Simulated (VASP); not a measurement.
A convergence study with VASP on Tm (hcp): one setting is varied, all else stays as given below, so the limit is that of these other settings.

```yaml
crystal:
  lattice:
    - [1.77000, -3.06573, 0.00000]
    - [1.77000, 3.06573, 0.00000]
    - [0.00000, 0.00000, 5.55000]
  atoms:
    - { symbol: Tm, position: [0.33333, 0.66667, 0.25000] }
    - { symbol: Tm, position: [0.66667, 0.33333, 0.75000] }
```

All values below come from PBE GGA, VASP's PBE PAW potentials (set 64) (plane waves; VASP). The tightest run used: 550 eV cut-off, 17×17×10 Monkhorst-Pack mesh, first-order Methfessel-Paxton smearing of 0.10 eV, potentials Tm_3.

The 4f electrons are frozen in the core of the lanthanide potential, so 4f levels and their magnetism are missing.

The reference is 17×17×10 mesh, which took about 70 core-seconds. Costs are core time on shared hosts, one run each; read them as rough ratios.

### Question
Of the settings 1×1×1 mesh; 2×2×1 mesh; 3×3×2 mesh; 4×4×2 mesh; 5×5×3 mesh; 6×6×4 mesh; 7×7×4 mesh; 8×8×5 mesh; 9×9×6 mesh; 10×10×6 mesh; 11×11×7 mesh; 12×12×7 mesh; 13×13×8 mesh; 14×14×9 mesh; 15×15×9 mesh; 16×16×10 mesh; 17×17×10 mesh, which is the lowest that keeps the difference from the reference in the stress, largest component (GPa) within 0.2 from there on, and what does it cost?

### Answer
12×12×7 mesh; its cost over the reference is within a factor of 2.
```csv
setting,"difference in the stress, largest component (GPa)",cost over the reference
1×1×1 mesh,61.36,about 1/20
2×2×1 mesh,16.98,about 1/20
3×3×2 mesh,0.95,about 1/20
4×4×2 mesh,0.84,about 1/10
5×5×3 mesh,0.70,about 1/10
6×6×4 mesh,0.42,about 1/6
7×7×4 mesh,0.42,about 1/7
8×8×5 mesh,0.10,about 1/3
9×9×6 mesh,0.11,about 1/4
10×10×6 mesh,0.27,within a factor of 2
11×11×7 mesh,0.25,about 1/2
12×12×7 mesh,0.14,within a factor of 2
13×13×8 mesh,0.05,within a factor of 2
14×14×9 mesh,0.03,within a factor of 2
15×15×9 mesh,0.04,within a factor of 2
16×16×10 mesh,0.01,about 2 times
17×17×10 mesh,0.00,reference
```

Left out are rungs that failed or repeat a setting and relaxations that didn't move; long series are thinned to 24 rows.

The compound is Tm in the hcp structure. The cell was not relaxed at this level.
